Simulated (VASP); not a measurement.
Calculation: PBEsol GGA, VASP's PBE PAW potentials (set 64) (plane waves; VASP).

A VASP calculation is set up with these files.

### KPOINTS
```
Automatic mesh
0
Gamma
8 8 8
0 0 0
```

**POSCAR**
```
InP
1.0
  0.0000000000   2.8286447414   2.8286447414
  2.8286447414   0.0000000000   2.8286447414
  2.8286447414   2.8286447414   0.0000000000
In P
1 1
Direct
  1.0000000000   0.0000000000   1.0000000000
  0.2500000000   0.2500000000   0.2500000000
```

**INCAR**
```
# general
SYSTEM   =  InP
PREC     =  Accurate
ENCUT    =  480   # plane-wave cut-off (eV)
LREAL    =  .FALSE.   # projection in real space or not
LASPH    =  .TRUE.   # aspherical one-centre terms

# electronic loop
EDIFF    =  1E-7   # SCF stop (eV)
NELM     =  100   # most electronic steps
ALGO     =  Normal   # blocked Davidson
LMAXMIX  =  4   # l cut-off of mixed one-centre charges

# smearing
ISMEAR   =  0
SIGMA    =  0.05

# functional
GGA      =  PS   # PBEsol

# ions
IBRION   =  2   # conjugate gradients
NSW      =  40
ISIF     =  3   # ions, shape and volume
EDIFFG   =  -0.01   # ionic stop
PSTRESS  =  100   # kbar

# output
LWAVE    =  .FALSE.
LCHARG   =  .FALSE.
```

POTCAR, in this order: In_d P (PBE.64 set). Program: vasp_std.

Output

File OUTCAR:
```
 ion  position               nearest neighbor table
   1  0.000  0.000  0.000-   2 2.45   2 2.45   2 2.45   2 2.45
   2  0.250  0.250  0.250-   1 2.45   1 2.45   1 2.45   1 2.45
  LATTYP: Found a face centered cubic cell.
 ALAT       =     5.6572894828
 Subroutine PRICEL returns:
 Original cell was already a primitive cell.
 Subroutine GETGRP returns: Found 24 space group operations
The static configuration has the point symmetry T_d .
The dynamic configuration has the point symmetry T_d .
 Subroutine INISYM returns: Found 24 space group operations
 Subroutine IBZKPT returns following result:
 Found     29 irreducible k-points:

 Following reciprocal coordinates:
            Coordinates               Weight
  0.000000  0.000000  0.000000      1.000000
  0.125000  0.000000  0.000000      8.000000
  0.250000  0.000000  0.000000      8.000000
  0.375000  0.000000  0.000000      8.000000
  0.500000  0.000000  0.000000      4.000000
  0.125000  0.125000  0.000000      6.000000
  0.250000  0.125000  0.000000     24.000000
  0.375000  0.125000  0.000000     24.000000
  0.500000  0.125000  0.000000     24.000000
 -0.375000  0.125000  0.000000     24.000000
 -0.250000  0.125000  0.000000     24.000000
 -0.125000  0.125000  0.000000     12.000000
  0.250000  0.250000  0.000000      6.000000
  0.375000  0.250000  0.000000     24.000000
  0.500000  0.250000  0.000000     24.000000
 -0.375000  0.250000  0.000000     24.000000
 -0.250000  0.250000  0.000000     12.000000
  0.375000  0.375000  0.000000      6.000000
  0.500000  0.375000  0.000000     24.000000
 -0.375000  0.375000  0.000000     12.000000
  0.500000  0.500000  0.000000      3.000000
  0.375000  0.250000  0.125000     24.000000
  0.500000  0.250000  0.125000     48.000000
 -0.375000  0.250000  0.125000     24.000000
  0.500000  0.375000  0.125000     24.000000
 -0.375000  0.375000  0.125000     48.000000
 -0.250000  0.375000  0.125000     24.000000
 -0.375000  0.500000  0.125000     12.000000
 -0.250000  0.500000  0.250000      6.000000
   k-points           NKPTS =     29   k-points in BZ     NKDIM =     29   number of bands    NBANDS=     13
   number of dos      NEDOS =    301   number of ions     NIONS =      2
   total plane-waves  NPLWV =  27000
   dimension x,y,z NGX =    30 NGY =   30 NGZ =   30
   dimension x,y,z NGXF=    60 NGYF=   60 NGZF=   60
   ions per type =               1   1
   PREC   = accura    normal or accurate (medium, high low for compatibility)
   ISTART =      0    job   : 0-new  1-cont  2-samecut
   ICHARG =      2    charge: 1-file 2-atom 10-const
   ISPIN  =      1    spin polarized calculation?
   LNONCOLLINEAR =      F non collinear calculations
   LSORBIT =      F    spin-orbit coupling
   INIWAV =      1    electr: 0-lowe 1-rand  2-diag
   ENCUT  =  480.0 eV  35.28 Ry    5.94 a.u.   7.15  7.15  7.15*2*pi/ulx,y,z
   NELM   =    100;   NELMIN=  2; NELMDL= -5     # of ELM steps
   EDIFF  = 0.1E-06   stopping-criterion for ELM
   LREAL  =      F    real-space projection
   NLSPLINE    = F    spline interpolate recip. space projectors
   LMAXMIX     =    4 max onsite mixed and CHGCAR
   VOSKOWN=      0    Vosko Wilk Nusair interpolation
   EDIFFG = -.1E-01   stopping-criterion for IOM
   NSW    =     40    number of steps for IOM
   NBLOCK =      1;   KBLOCK =     40    inner block; outer block
   IBRION =      2    ionic relax: 0-MD 1-quasi-New 2-CG
   NFREE  =      1    steps in history (QN), initial steepest desc. (CG)
   ISIF   =      3    stress and relaxation
   ISYM   =      2    0-nonsym 1-usesym 2-fastsym
   TEIN   =    0.0    initial temperature
   TEBEG  =    0.0;   TEEND  =   0.0 temperature during run
   SMASS  =  -3.00    Nose mass-parameter (am)
...
```

OSZICAR:
```
       N       E                     dE             d eps       ncg     rms          rms(c)
DAV:   1     0.111499935656E+03    0.11150E+03   -0.84113E+03   759   0.153E+03
DAV:   2    -0.101217786523E+01   -0.11251E+03   -0.10884E+03   774   0.324E+02
DAV:   3    -0.924508932312E+01   -0.82329E+01   -0.81456E+01  1004   0.919E+01
DAV:   4    -0.945387616296E+01   -0.20879E+00   -0.20866E+00   834   0.158E+01
DAV:   5    -0.946454055175E+01   -0.10664E-01   -0.10664E-01  1159   0.329E+00    0.658E+00
DAV:   6    -0.904877581864E+01    0.41576E+00   -0.72827E-01  1108   0.186E+01    0.385E+00
DAV:   7    -0.900216522132E+01    0.46611E-01   -0.22958E-01  1054   0.527E+00    0.124E+00
DAV:   8    -0.899893230931E+01    0.32329E-02   -0.22518E-02   989   0.229E+00    0.511E-01
DAV:   9    -0.899898794454E+01   -0.55635E-04   -0.18123E-03  1044   0.723E-01    0.218E-01
DAV:  10    -0.899902869513E+01   -0.40751E-04   -0.20541E-04  1144   0.165E-01    0.140E-01
DAV:  11    -0.899904451359E+01   -0.15818E-04   -0.85978E-05   852   0.148E-01    0.114E-01
DAV:  12    -0.899904473900E+01   -0.22541E-06   -0.13739E-05   784   0.324E-02    0.229E-02
DAV:  13    -0.899904467483E+01    0.64171E-07   -0.13590E-06   950   0.782E-03    0.165E-02
DAV:  14    -0.899904467148E+01    0.33540E-08   -0.85347E-08   609   0.439E-03
   1 F= -.61738093E+01 E0= -.61738093E+01  d E =-.617381E+01
```

### OUTCAR
```
------------------------ aborting loop because EDIFF is reached ----------------------------------------
  FORCE on cell =-STRESS in cart. coord.  units (eV):
  Direction    XX          YY          ZZ          XY          YZ          ZX
  --------------------------------------------------------------------------------------
  Total        2.8176130      2.8176130      2.8176130      0.0000000      0.0000000     -0.0000000
  in kB       99.7302060     99.7302060     99.7302060      0.0000000      0.0000000     -0.0000000
  external PRESSURE =      -0.2697940 kB  Pullay stress =     100.0000000 kB
  volume of cell :       45.27
      direct lattice vectors                 reciprocal lattice vectors
     0.000000000  2.828644741  2.828644741    -0.176763095  0.176763095  0.176763095
     2.828644741  0.000000000  2.828644741     0.176763095 -0.176763095  0.176763095
     2.828644741  2.828644741  0.000000000     0.176763095  0.176763095 -0.176763095
  FREE ENERGIE OF THE ION-ELECTRON SYSTEM (eV)
  ---------------------------------------------------
  free  energy   TOTEN  =        -8.9990446715 eV

  energy  without entropy=       -8.9990446715  energy(sigma->0) =       -8.99904467
  enthalpy is  TOTEN    =        -6.1738093151 eV   P V=        2.8252353564

 reached required accuracy - stopping structural energy minimisation
```
(Selected blocks of OUTCAR.)

The compound is InP in the zinc blende structure. It was relaxed first under an external pressure of 10 GPa.
